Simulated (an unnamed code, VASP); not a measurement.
# Cross-check of SnS2 (1T-SnS2 bilayer, AA) between VASP and the unnamed code

One calculation is typed for both programs; each brings its own data sets. How far apart do they land? Of the first pair: The structure shown is the start of the unnamed-code relaxation below; VASP solves that cell, so the two are compared at the walk's first step.

Method: plane waves, with VASP 6.6.1 beside it; PBE with D3(BJ), in the unnamed code.

## 1. Set-up

The cell holds 6 atoms: 4 S and 2 Sn. Cell: a = 3.700 Å, b = 3.700 Å, c = 44.230 Å, α = 90.0°, β = 90.0°, γ = 120.0°. Vacuum lies along c.

Coordinates:

```cif
data_structure
_symmetry_space_group_name_H-M 'P 1'
_symmetry_Int_Tables_number 1
_cell_length_a 3.7000
_cell_length_b 3.7000
_cell_length_c 44.2303
_cell_angle_alpha 90.000
_cell_angle_beta 90.000
_cell_angle_gamma 120.000
_cell_volume 524.39
loop_
_atom_site_label
_atom_site_type_symbol
_atom_site_fract_x
_atom_site_fract_y
_atom_site_fract_z
_atom_site_occupancy
S1 S 0.66667 0.33333 0.42505 1
S2 S 0.33333 0.66667 0.46609 1
S3 S 0.66667 0.33333 0.53391 1
S4 S 0.33333 0.66667 0.57495 1
Sn5 Sn 0.00000 0.00000 0.44557 1
Sn6 Sn 0.00000 0.00000 0.55443 1
```

## 2. The unnamed code: relaxation, PBE with D3(BJ)

The unnamed code runs on its default PAW (the set named soft_2) files.

The two programs are compared at the cell with which this relaxation starts, whose forces are those of its first step.

input.yaml

```yaml
crystal:
  lattice:
    - [3.7, 0.0, 0.0]
    - [-1.85, 3.204293994, 0.0]
    - [0.0, 0.0, 44.2303336865]
  atoms:
    - { symbol: S, position: [0.6666666667, 0.3333333333, 0.4250476637] }
    - { symbol: Sn, position: [0.0, 0.0, 0.4455671432] }
    - { symbol: S, position: [0.3333333333, 0.6666666667, 0.4660866225] }
    - { symbol: S, position: [0.6666666667, 0.3333333333, 0.5339133775] }
    - { symbol: Sn, position: [0.0, 0.0, 0.5544328568] }
    - { symbol: S, position: [0.3333333333, 0.6666666667, 0.5749523363] }
  periodic: [true, true, false]
kpoints:
  mp_grid: { grid: [12, 12, 1] }
hamiltonian:
  xc: pbe
  dispersion: d3bj
scf:
  occupations: { method: fermi_dirac, width: 0.05 }
  convergence: { dr2_threshold: 1.0e-09 }
relax:
  f_tol: 0.004
  max_steps: 90
  cell: {}
output:
  write_potential: true
  write_density: true
  volumetric_format: npy
```

Run with:

```
dft run input.yaml --threads 4 --pin off --max-ram 8192MiB --backend cpu --events-out ev --progress --plain --runs-dir out
```

Numbers of over 12 decimals in the logs are rounded to 6 here.

Output:

```text
Warning: relax.cell: scf.convergence.dr2_threshold = 1e-9 eV is looser than the 2.16944839217e-10 eV advised for a relaxation that steers and ends on the stress (1e-10 eV for each atom of the cell: 6, times the square of relax.cell.stress_2d_tol = 0.05 N/m over 16.6 Å (the atoms' height at the walk's start and 5 Å past either face), 3.007e-2 GPa, over a crystal's default 0.05). What an SCF threshold leaves in a stress goes as its square root, and in the free energy as the threshold itself, and one threshold admits the most on a small cell: [figures from the program's tests cut] Set scf.convergence.dr2_threshold to 2.16944839217e-10 eV or tighter. [rest of the remark cut]
Engine: dft, aarch64-unknown-linux-gnu
Pseudopotentials: kind: paw
Pseudopotential: S, paw, valence charge 6, recommended cutoff 420 eV (normal), S.paw
Pseudopotential: Sn, paw, valence charge 14, recommended cutoff 420 eV (normal), Sn.paw
Functional definition: PBE
  parameter kappa = 0.804
  parameter beta = 0.066725
  exchange = pbe_x(kappa = kappa, mu = beta*pi^2/3)
  correlation = pbe_c(beta = beta)
Crystal: 6 atoms, lattice volume = 524.390 Å³
Basis set: ecut = 420 eV, 10287 PW (Γ), exchange–correlation on 50×50×600 points (8 copies of the dense FFT grid, shifted against one another)
Bands: 32, of which v1, the nominal top of the filled ones, is band 26 counted from 1 (25 counted from 0)
Symmetry: 12 space group operations
Space group: P-3m1 (ITA 164), of the structure as read, at distance tolerance 8.1e-5 Å
k-points: 19 of 144
Non-local potential: S, projectors of the file, l = 0: 2, l = 1: 2, l = 2: 2
Non-local potential: Sn, projectors of the file, l = 0: 2, l = 1: 2, l = 2: 2, l = 3: 2
PAW form: soft (Blöchl's): semilocal exchange-correlation on the pseudo side does not see the compensation charge
PAW one-centre angular grid: S, 110 points (default); XC on 64 Gauss nodes
PAW one-centre angular grid: Sn, 590 points (default); XC on 64 Gauss nodes
Initial density: superposition of atomic densities (neutral atoms: chi_scale 0, normalization atom), corrected by the library's trained network
Initial wavefunctions: pseudopotential atomic-orbital guess
Functional: x = pbe(κ = 0.804, μ = 0.219515), c = pbe(β = 0.066725)
SCF iter   1: F=—  HF=-15653.538940 eV  |F-HF|=—  |Δ(HF+E_count)|=         —  Δρ=2.22e-3  dr2=4.23e-2  ethr=1.77e-3  ⟨swp⟩=21.5  Hψ=5969  notcnv=0
preconditioner: auto → Resta (q_TF=auto, 1.856 Å⁻¹)  ε∞=1.5  [insulator: Δε(μ)=1.348 eV  Ē_g=16.508 eV  σ=0.050 eV  W_gap=1.00  n_scr=26 (ndim 8)  ℏωp=11.7 eV  f_vac=0.762  D(μ)=0.00/eV (n_scr^D=0)  ε∞_Penn≈1.5  vacuum switching on, ρ_ref=2.0e-2 e/Å³]
SCF iter   2: F=—  HF=-15653.524928 eV  |F-HF|=—  |Δ(HF+E_count)|=   1.40e-2  Δρ=8.15e-4  dr2=7.94e-3  ethr=8.13e-5  ⟨swp⟩=4.4  Hψ=1757  notcnv=0  defer=28
SCF iter   3: F=—  HF=-15653.524889 eV  |F-HF|=—  |Δ(HF+E_count)|=   3.95e-5  Δρ=4.97e-4  dr2=6.22e-3  ethr=1.53e-5  ⟨swp⟩=3.9  Hψ=1473  notcnv=0  defer=27
SCF iter   4: F=—  HF=-15653.524261 eV  |F-HF|=—  |Δ(HF+E_count)|=   6.28e-4  Δρ=2.41e-4  dr2=2.18e-4  ethr=1.20e-5  ⟨swp⟩=2.9  Hψ=981  notcnv=0  defer=27
SCF iter   5: F=—  HF=-15653.524645 eV  |F-HF|=—  |Δ(HF+E_count)|=   3.84e-4  Δρ=4.96e-5  dr2=1.32e-5  ethr=4.19e-7  ⟨swp⟩=3.7  Hψ=1490  notcnv=0  defer=27
SCF iter   6: F=—  HF=-15653.524641 eV  |F-HF|=—  |Δ(HF+E_count)|=   4.33e-6  Δρ=1.41e-5  dr2=8.63e-7  ethr=2.53e-8  ⟨swp⟩=2.8  Hψ=1341  notcnv=0  defer=27
SCF iter   7: F=—  HF=-15653.524616 eV  |F-HF|=—  |Δ(HF+E_count)|=   2.53e-5  Δρ=3.27e-6  dr2=5.49e-8  ethr=1.66e-9  ⟨swp⟩=3.5  Hψ=1449  notcnv=0  defer=27
SCF iter   8: F=—  HF=-15653.524616 eV  |F-HF|=—  |Δ(HF+E_count)|=   9.40e-8  Δρ=1.06e-6  dr2=6.28e-9  ethr=1.06e-10  ⟨swp⟩=3.1  Hψ=1219  notcnv=0  defer=27
SCF iter   9: F=-15653.524616 eV  HF=-15653.524616 eV  |F-HF|=1.56e-9  |Δ(HF+E_count)|=   1.11e-8  Δρ=2.51e-7  dr2=3.22e-10  ethr=1.92e-12  ⟨swp⟩=13.8  Hψ=5777  notcnv=0
SCF 1 converged in 9 iterations: F = -15653.524616 eV  dr2 = 3.22e-10
  greatest PAW one-centre occupation: 0.994 electrons in one spin orbital (limit 2), on the Sn atom at site 4 (counted from 0), in its partial waves of l = 2
relax step   1: F+E_penalty+E_count = -15653.52461585 eV  Δ(F+E_penalty+E_count) = +0.000e0 eV  max|allowed force component| = 6.120e0 eV/Å  Δτ_max = 0.0000 Å  P = +49.387 N/m  Ω = 524.390 Å³  fix = [c, alpha, beta]  reactions: c +0.000 N/m  (9 SCF iters, accepted)
[...]
relax step  11: F+E_penalty+E_count = -15660.55622220 eV  Δ(F+E_penalty+E_count) = -4.618e-5 eV  max|allowed force component| = 1.038e-3 eV/Å  Δτ_max = 0.0017 Å  P = -0.014 N/m  Ω = 515.152 Å³  energy of the carried Pulay correction = +2.289e-5 eV  fix = [c, alpha, beta]  reactions: c -0.000 N/m  (6 SCF iters, accepted)
[...]
relax step  12: F+E_penalty+E_count = -15660.55619459 eV  Δ(F+E_penalty+E_count) = +2.761e-5 eV  max|allowed force component| = 1.045e-3 eV/Å  Δτ_max = 0.0000 Å  P = -0.013 N/m  Ω = 515.152 Å³  fix = [c, alpha, beta]  reactions: c -0.000 N/m  stress off target by 1.34e-2 N/m on what of the cell is left free  SCF on the basis re-selected at this cell (its energy is not comparable with the rows above)  (3 SCF iters)
basis re-selected at this cell: Δ(F+E_penalty+E_count) = +2.761e-5 eV, ΔP = +0.000 N/m vs the last step (what re-selecting the basis moved, of the pressure what is left beyond the Pulay correction that the steps carried, after the strain that the cell walked since its last selection, with what the two solves' SCF thresholds leave and, on support functions, any second-order correction that the steps lacked; it is no m [...]
WARN: The output density's exchange-correlation potential varies sharply where the density is thin. Do not read a vacuum level from v_tot or v_xc, or from such a field of the output density. On a cell that repeats whose density bears no net charge and no dipole along the vacuum's axis use v_es (v_loc + v_h of the components); under efield.dipole_correction with no amplitude use v_es + v_field, which holds any externa [...]
SCF converged after 3 iterations
Free energy (F): -15660.556195 eV
Harris-Foulkes:  -15660.556195 eV  (|F-HF|=5.48e-10)
Internal energy: -15660.556195 eV  (E = F + TS)
E sigma→0 (E₀):  -15660.556195 eV
Entropy (-TS):   -0.000000 eV (-0.000 meV/atom)
Fermi energy:    -5.935352 eV
--- Per-component energies (eV) ---
  E_band       = -918.696129
  E_kinetic    = 800.475883
  E_local      = -159771.097048  (includes V_loc(G=0)·N_el)
  E_nonlocal   = 53.963516
  E_hartree    = 79642.449060
  E_xc         = -1149.123310
  E_vxc        = -537.085876  (∫ρ·V_xc dr)
  E_paw        = -10686.448797  (= ΣΔE_a)
  E_vpaw       = -749.851398  (= ΣTr[D̂ρ^β])
  E_aug_tail   = 0.000006  (compensation charges beyond the density's cutoff)
  E_ewald      = 75450.891669
  E_disp       = -1.667172  (pairwise vdW)
  E_smearing   = -0.000000  (= −TS)
  E_closure    = 0.000000  (closes the sum)
  Σ components = -15660.556195   (vs F -15660.556195, Δ=0.00e0)
--- Forces (eV/Å), atoms counted from 1 ---
  atom   1  S      0.00000000    -0.00000000    -0.00104469
  atom   2  Sn     0.00000000     0.00000000    -0.00030117
  atom   3  S     -0.00000000     0.00000000     0.00030020
  atom   4  S     -0.00000000    -0.00000000    -0.00030020
  atom   5  Sn     0.00000000    -0.00000000     0.00030117
  atom   6  S      0.00000000     0.00000000     0.00104469
  max |Σ_I F_I| component: 7.34e-17 eV/Å
--- 2D stress c σ (N/m, compression-positive) ---
       -0.013382       0.000000      -0.000000
        0.000000      -0.013382      -0.000000
       -0.000000      -0.000000      -0.000000
  P = ½ c Tr σ = -0.0134 N/m
--- Band table (eV; the first three rows and the last of 19) ---
  k-point 0: bands = [... 22 lower, -6.9245, -6.9245, -6.8493, -6.8493, -4.5512, -3.9020, -2.9522, -2.9164, ... 2 higher]
  k-point 1: bands = [... 22 lower, -7.1569, -6.9651, -6.8637, -6.7743, -4.1776, -3.7801, -2.5615, -2.5131, ... 2 higher]
  k-point 2: bands = [... 22 lower, -7.6944, -6.9304, -6.8636, -6.7393, -3.9334, -3.7393, -2.1406, -1.9286, ... 2 higher]
  k-point 18: bands = [... 22 lower, -7.7348, -7.7348, -7.1495, -7.1495, -4.4164, -3.8586, -0.9855, -0.9855, ... 2 higher]
  the weakly bound empty levels are not read free of the cell's end (no_gap_told)
--- Relaxed structure (10 steps of the walk, 10 accepted, 2 SCFs on fresh bases) ---
  F+E_penalty+E_count = -15660.55619459 eV   max|allowed force component| = 1.045e-3 eV/Å   (the final SCF, on the basis selected at the relaxed cell)
  cell:  # Å, volume = 515.1515 Å³
    - [3.667263, 0.0, 0]
    - [-1.833632, 3.175943, 0]
    - [0, 0, 44.2303336865]
  atoms:
    - { symbol: S, position: [0.666667, 0.333333, 0.400770] }
    - { symbol: Sn, position: [-9.979956456441352e-18, 0, 0.434288] }
    - { symbol: S, position: [0.333333, 0.666667, 0.467751] }
    - { symbol: S, position: [0.666667, 0.333333, 0.532249] }
    - { symbol: Sn, position: [9.97995645644141e-18, 0, 0.565712] }
    - { symbol: S, position: [0.333333, 0.666667, 0.599230] }
```

It took 86 s on 4 threads of Arm Neoverse V1, shared host; peak memory 1 GiB.

The column dr2 measures how far the density is from self-consistency, as an energy; F and HF (Harris–Foulkes) agree once it is small.

## 3. VASP: single point, PBE with D3(BJ), start cell, pair 1

The same cell, functional, mesh and smearing now go to VASP, with its own data sets.

Lines of VASP's logs that name or quote its potential files are left out.

INCAR

```
SYSTEM = SnS2
PREC = Accurate
ENCUT = 400
EDIFF = 1E-06
NELM = 120
ISMEAR = -1
SIGMA = 0.05
LREAL = .FALSE.
ALGO = Normal
GGA = PE
IVDW = 12
NBANDS = 32
LORBIT = 11
LWAVE = .FALSE.
LCHARG = .FALSE.
ISIF = 2
LDIPOL = .TRUE.
IDIPOL = 3
DIPOL = 0.5 0.5 0.5
LVHAR = .TRUE.
LASPH = .TRUE.
GGA_COMPAT = .FALSE.
EFERMI = MIDGAP
NELMDL = -8
KPAR = 2
```

POSCAR

```
SnS2
1.0
    3.7000000000      0.0000000000      0.0000000000
   -1.8500000000      3.2042940000      0.0000000000
    0.0000000000      0.0000000000     44.2303340000
S Sn
4 2
Direct
    0.6666666667      0.3333333333      0.4250476607
    0.3333333333      0.6666666667      0.4660866228
    0.6666666667      0.3333333333      0.5339133772
    0.3333333333      0.6666666667      0.5749523393
    0.0000000000      0.0000000000      0.4455671305
    0.0000000000      0.0000000000      0.5544328469
```

KPOINTS

```
Automatic mesh
0
Gamma
12 12 1
0 0 0
```

PAW data sets: S and Sn_d (PBE family, release 64).

Run with:

```
mpirun -np 2 vasp_std
```

Output:

```text
[banner, memory and clock lines left out]
running    2 mpi-ranks, on    1 nodes
 distrk:  each k-point on    1 cores,    2 groups
 distr:  one band on    1 cores,    1 groups

 POSCAR found type information on POSCAR S Sn
 POSCAR found :  2 types and       6 ions
 LDA part: xc-table for (Slater+PW92), standard interpolation
 POSCAR, INCAR and KPOINTS ok, starting setup
 FFT: planning ... GRIDC
 FFT: planning ... GRID_SOFT
 FFT: planning ... GRID
 WAVECAR not read
 entering main loop
       N       E                     dE             d eps       ncg     rms          rms(c)
DAV:   1     0.420342230373E+03    0.42034E+03   -0.20171E+04  1528   0.110E+03
DAV:   2     0.365810189976E+02   -0.38376E+03   -0.37815E+03  1672   0.274E+02
DAV:   3    -0.184630998850E+02   -0.55044E+02   -0.54710E+02  1448   0.130E+02
DAV:   4    -0.208186079515E+02   -0.23555E+01   -0.23457E+01  1648   0.304E+01
DAV:   5    -0.208860038471E+02   -0.67396E-01   -0.67362E-01  1816   0.463E+00
DAV:   6    -0.208877531101E+02   -0.17493E-02   -0.17491E-02  1856   0.662E-01
DAV:   7    -0.208877806053E+02   -0.27495E-04   -0.27494E-04  1872   0.896E-02
DAV:   8    -0.208877813082E+02   -0.70289E-06   -0.70292E-06  1536   0.133E-02    0.210E+01
DAV:   9    -0.193107148077E+02    0.15771E+01   -0.27565E+00  1712   0.177E+01    0.136E+01
DAV:  10    -0.191971938106E+02    0.11352E+00   -0.24139E+00  1920   0.101E+01    0.238E+00
DAV:  11    -0.191162376047E+02    0.80956E-01   -0.62007E-01  1608   0.767E+00    0.102E+00
DAV:  12    -0.191179203060E+02   -0.16827E-02   -0.24691E-02  1720   0.114E+00    0.598E-01
DAV:  13    -0.191175426541E+02    0.37765E-03   -0.36516E-03  1784   0.882E-01    0.545E-01
DAV:  14    -0.191175344863E+02    0.81679E-05   -0.91858E-04  1536   0.201E-01    0.293E-01
[...]
DAV:  22    -0.191177990948E+02   -0.36726E-04   -0.13942E-06  1080   0.124E-02    0.117E-02
DAV:  23    -0.191178185699E+02   -0.19475E-04   -0.14800E-06  1168   0.434E-03    0.172E-03
DAV:  24    -0.191178253822E+02   -0.68124E-05   -0.93302E-08  1056   0.151E-03    0.183E-03
DAV:  25    -0.191178309847E+02   -0.56025E-05   -0.42232E-08  1024   0.139E-03    0.154E-03
DAV:  26    -0.191178363405E+02   -0.53558E-05   -0.84523E-08   984   0.960E-04    0.433E-04
DAV:  27    -0.191178379731E+02   -0.16327E-05   -0.28930E-08  1048   0.935E-04    0.175E-03
DAV:  28    -0.191178392298E+02   -0.12567E-05   -0.18828E-08   992   0.835E-04    0.369E-04
DAV:  29    -0.191178396095E+02   -0.37971E-06   -0.38168E-09  1016   0.431E-04
   1 F= -.21005594E+02 E0= -.21005594E+02  d E =-.775126E-07
```

(Continued in part 2 of 2.)

[Lines on the potential files, build, host, timing and source positions are cut from VASP's logs without a mark.]

[Logs are printed without paths, hosts, clocks, repeated set-up lines and the standing remarks that a program may print on its own settings, such as how far it seeks lower states.]

[Hosts, paths, dates, database ids (printed as entryN), source tags and the programs' standing remarks are cut or masked in the printed files.]

[VASP runs that did not converge can be left out without a line of their own.]
